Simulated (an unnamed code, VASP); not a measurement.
# Hf2CO2 (Hf2CO2 MXene monolayer) in two plane-wave programs, part 2 of 2

Wanted: the spread between two codes on one cell, functional and k mesh. The cell is taken from a series of runs on this material, whose earlier steps may have relaxed, scaled, displaced or heated it; both programs get it as it stands.

VASP 6.6.1 and the unnamed code.

So far: The starting structure; the unnamed code: single point, r2SCAN with D4; VASP: single point, r2SCAN with D4.

## Step 3: VASP: single point, r2SCAN with D4 (continued)

Level of this step: r2SCAN with D4; plane waves and PAW (O, Hf_pv, C) (VASP).

Numbers of over 12 decimals in the logs are rounded to 6 here.

Parts of OUTCAR (step 3):

```text
ion  position               nearest neighbor table
   1  0.333  0.667  0.398-   3 2.09   3 2.09   3 2.09
   2  0.667  0.333  0.602-   4 2.09   4 2.09   4 2.09
   3  0.667  0.333  0.439-   1 2.09   1 2.09   1 2.09   5 2.33   5 2.33   5 2.33   4 3.33   4 3.33
                             4 3.33
   4  0.333  0.667  0.561-   2 2.09   2 2.09   2 2.09   5 2.33   5 2.33   5 2.33   3 3.33   3 3.33
                             3 3.33
   5  0.000  0.000  0.500-   3 2.33   4 2.33   3 2.33   4 2.33   3 2.33   4 2.33

  LATTYP: Found a hexagonal cell.
 ALAT       =     3.2558402619
 C/A-ratio  =     6.9392865554

 Subroutine GETGRP returns: Found 12 space group operations
 (whereof 12 operations were pure point group operations)

The static configuration has the point symmetry D_3d.

 Found     37 irreducible k-points:

   k-points           NKPTS =     37   k-points in BZ     NKDIM =     37   number of bands    NBANDS=     24

   dimension x,y,z NGX =    28 NGY =   28 NGZ =  180
   dimension x,y,z NGXF=    56 NGYF=   56 NGZF=  360

   ENCUT  =  580.0 eV  42.63 Ry    6.53 a.u.   6.39  6.39 44.37*2*pi/ulx,y,z

   NELECT =      36.0000    total number of electrons

 k-points in reciprocal lattice and weights: Automatic mesh
   0.00000000  0.00000000  0.00000000       0.003
   0.05555556  0.00000000  0.00000000       0.019
   0.11111111  0.00000000  0.00000000       0.019
   0.16666667  0.00000000  0.00000000       0.019
   0.22222222  0.00000000  0.00000000       0.019
   0.27777778  0.00000000  0.00000000       0.019
   0.33333333  0.00000000  0.00000000       0.019
   0.38888889  0.00000000  0.00000000       0.019
   0.44444444  0.00000000  0.00000000       0.019
[...]
0.33333333  0.27777778  0.00000000       0.037
   0.33333333  0.33333333  0.00000000       0.006

 dipolmoment           0.000000      0.000000     -0.000000 electrons x Angstroem

 average (electrostatic) potential at core
       1 -81.5633       2 -81.5633       3 -50.2973       4 -50.2973       5 -57.1576

 E-fermi :  -1.8254

 k-point     1 :       0.0000    0.0000    0.0000
  band No.  band energies     occupation
    ...
     14      -7.4548      2.00000
     15      -6.9794      2.00000
     16      -3.9582      2.00000
     17      -2.4931      2.00000
     18      -2.4931      2.00000
     19       0.1338      0.00000
     20       0.1339      0.00000
     21       0.4690      0.00000
     22       1.8445      0.00000
     23       1.8445      0.00000
    ...

 k-point     2 :       0.0556    0.0000    0.0000
  band No.  band energies     occupation
    ...
     14      -7.4341      2.00000
     15      -6.9249      2.00000
     16      -3.8818      2.00000
     17      -2.7792      2.00000
     18      -2.6134      2.00000
     19       0.1435      0.00000
     20       0.2900      0.00000
     21       0.5061      0.00000
     22       1.8625      0.00000
     23       1.8922      0.00000
    ...

 k-point     3 :       0.1111    0.0000    0.0000
  band No.  band energies     occupation
    ...
     14      -7.3763      2.00000
     15      -6.7884      2.00000
     16      -3.7314      2.00000
     17      -3.4211      2.00000
     18      -2.8910      2.00000
     19      -0.0565      0.00000
     20       0.6576      0.00000
     21       0.7666      0.00000
     22       1.9466      0.00000
     23       1.9579      0.00000
    ...

  DFT-D4 for vdW energy calculation

  Edisp (eV):   -0.25489

  Total      -0.91371    -0.91371    -0.29031     0.00000     0.00000     0.00000
  in kB      -7.05801    -7.05801    -2.24251     0.00000     0.00000     0.00000
  external pressure =       -5.45 kB  Pullay stress =        0.00 kB

  energy-cutoff  :      580.00
  volume of cell :      207.41
      direct lattice vectors                 reciprocal lattice vectors
     3.255840262  0.000000000  0.000000000     0.307140375  0.177327578  0.000000000
    -1.627920131  2.819640377  0.000000000     0.000000000  0.354655157  0.000000000
     0.000000000  0.000000000 22.593208556     0.000000000  0.000000000  0.044261088

 POSITION                                       TOTAL-FORCE (eV/Angst)
 -----------------------------------------------------------------------------------
     -0.00000      1.87976      9.00000         0.000000      0.000000      0.277317
      1.62792      0.93988     13.59321         0.000000      0.000000     -0.277317
      1.62792      0.93988      9.92082        -0.000000     -0.000000     -0.107104
     -0.00000      1.87976     12.67239        -0.000000      0.000000      0.107104
      0.00000      0.00000     11.29660         0.000000      0.000000     -0.000000
 -----------------------------------------------------------------------------------
    total drift:                                0.000000      0.000000     -0.000000

  FREE ENERGIE OF THE ION-ELECTRON SYSTEM (eV)
  ---------------------------------------------------
  free  energy   TOTEN  =      -125.2842036278 eV

  energy  without entropy=     -125.2842036278  energy(sigma->0) =     -125.28420363

 vacuum level on the upper side and lower side of the slab         3.106         3.106

 total charge
# of ion       s       p       d       tot
------------------------------------------
    1        1.568   3.524   0.000   5.093
    2        1.568   3.524   0.000   5.093
    3        0.322   6.656   1.531   8.508
    4        0.322   6.656   1.531   8.508
    5        0.871   1.578   0.000   2.449
--------------------------------------------------
tot          4.652  21.938   3.061  29.651

[... 3 further parts left out ...]
```

## Step 4: Differences

Known differences besides the potentials themselves: VASP keeps PBE cores, the unnamed code makes them for the functional; the data sets hold 68 valence electrons in the unnamed code (on its default PAW (the set named soft_2) files) and 36 in VASP; the cutoff is 500 eV in the unnamed code and 580 eV in VASP. Total energies have different zeros and are not compared.

Compared:

```csv
quantity,unnamed code,VASP,difference
gap on the k mesh (eV),1.271,1.335,-0.064
```

A gap on the mesh is an upper bound, since the band edges may lie between its points; neither run holds spin-orbit coupling, which can move the band edges of a compound of Hf. VASP's last cycles still show a density residual of 3e-02, so its state may not be settled. Where the cell holds vacuum, a pressure given here is an average over it and none of the material.

## Step 5: What came out

| Item | Value |
| --- | --- |
| difference in gap on the k mesh (single point, r2SCAN with D4) | -0.064 eV |

In words: The difference in gap on the k mesh is -0.064 eV (single point, r2SCAN with D4), within the 0.08 eV picked in this series as the mark of a large difference. The data sets hold unlike numbers of valence electrons (68 in the unnamed code and 36 in VASP), so part of the differences may come from the potentials. How closely two codes agree says nothing of how well the functional describes the real material.

[Lines on the potential files, build, host, timing and source positions are cut from VASP's logs without a mark.]

[Logs are printed without paths, hosts, clocks, repeated set-up lines and the standing remarks that a program may print on its own settings, such as how far it seeks lower states.]

[Hosts, paths, dates, database ids (printed as entryN), source tags and the programs' standing remarks are cut or masked in the printed files.]

[VASP runs that did not converge can be left out without a line of their own.]
